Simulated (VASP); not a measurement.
WS$_{2}$ (space group R3m): the measured cell of entry 9012192 of the Crystallography Open Database is

```
WS2
1.0
    1.57900     0.91164     6.16333
   -1.57900     0.91164     6.16333
    0.00000    -1.82327     6.16333
W S
1 2
Direct
  0.00000   0.00000   0.00000
  0.24970   0.24970   0.24970
  0.41900   0.41900   0.41900
```

Method: PBEsol GGA, VASP's PBE PAW potentials (set 64) (plane waves; VASP 6.6.1). Settings: 400 eV cut-off, 9×9×9 Γ-centred mesh, tetrahedra with Blöchl corrections, potentials W_sv S.

The calculation is for a static lattice at zero pressure; the measurement, whose temperature isn't given here, holds thermal and zero-point expansion. The entry's conditions were not checked, so it may have been measured under pressure.

Without a dispersion term in the relaxation, distances and binding between the weakly bound layers, chains or molecules are unreliable, and so is what depends on them.

How far does the relaxed conventional cell lie from the measured one?

```json
[
 {"": "a (Å)", "measured": "3.158", "computed": "3.148", "difference": "-0.3 %"},
 {"": "c (Å)", "measured": "18.490", "computed": "19.054", "difference": "+3.0 %"},
 {"": "V (Å³/atom)", "measured": "17.74", "computed": "18.17", "difference": "+2.4 %"}
]
```

The structure comes from a measured WS2 entry (R3m) of the Crystallography Open Database, whose conditions weren't checked. It was relaxed first. Symmetry was kept, so distortions that lower it aren't found.
